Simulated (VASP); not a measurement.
```
FeSi
1.0
    4.44682     0.00000     0.00000
    0.00000     4.44682     0.00000
    0.00000     0.00000     4.44682
Fe Si
4 4
Direct
  0.86339   0.63661   0.36339
  0.36339   0.86339   0.63661
  0.13661   0.13661   0.13661
  0.63661   0.36339   0.86339
  0.15907   0.34093   0.65907
  0.65907   0.15907   0.34093
  0.84093   0.84093   0.84093
  0.34093   0.65907   0.15907
```

Computed with PBE GGA, VASP's PBE PAW potentials (set 64) (plane waves; VASP 6.6.1). Numerical set-up: 480 eV cut-off, 8×8×8 Γ-centred mesh, Gaussian smearing of 0.050 eV, potentials Fe Si.

Each row applies one change to this cell, which was relaxed at other settings and keeps the small stress of the first row; at a fixed cut-off the stress holds a Pulay part, so it need not integrate to ΔE exactly. Stress is in GPa, positive when the cell is compressed; gaps are those on the k-mesh, and 0.00 means metallic.

```tsv
change	ΔE (meV/atom)	σxx	σyy	σzz	largest shear component, with its sign (GPa)	largest force (eV/Å)	gap (eV)
none	0.0	0.16	0.16	0.16	0.00	0.016	0.16
shear strain γ_xy = +0.5 % with the ions relaxed	0.1	0.21	0.22	0.21	-0.77	0.003	0.15
shear strain γ_xy = -0.5 % with the ions relaxed	0.1	0.21	0.21	0.21	0.77	0.003	0.15
shear strain γ_xy = +1.0 % with the ions relaxed	0.5	0.24	0.24	0.23	-1.54	0.004	0.14
shear strain γ_xy = -1.0 % with the ions relaxed	0.5	0.24	0.24	0.23	1.54	0.004	0.14
shear strain γ_xy = +1.5 % with the ions relaxed	1.2	0.28	0.29	0.25	-2.31	0.001	0.14
shear strain γ_xy = -1.5 % with the ions relaxed	1.2	0.28	0.29	0.25	2.31	0.001	0.14
shear strain γ_xy = +2.0 % with the ions relaxed	2.1	0.31	0.34	0.27	-3.08	0.002	0.13
shear strain γ_xy = -2.0 % with the ions relaxed	2.1	0.31	0.34	0.27	3.08	0.002	0.13
shear strain γ_xy = +2.5 % with the ions relaxed	3.3	0.33	0.37	0.27	-3.85	0.002	0.12
shear strain γ_xy = -2.5 % with the ions relaxed	3.3	0.33	0.37	0.27	3.85	0.002	0.12
shear strain γ_xy = +3.0 % with the ions relaxed	4.8	0.38	0.44	0.29	-4.61	0.003	0.11
shear strain γ_xy = -3.0 % with the ions relaxed	4.8	0.38	0.44	0.29	4.61	0.003	0.11
```

Failed runs are left out, and for metals the shear rows, which the mesh's noise covers.

The compound is FeSi in the B20 structure. The run is not spin-polarised, so no magnetic state was tried.
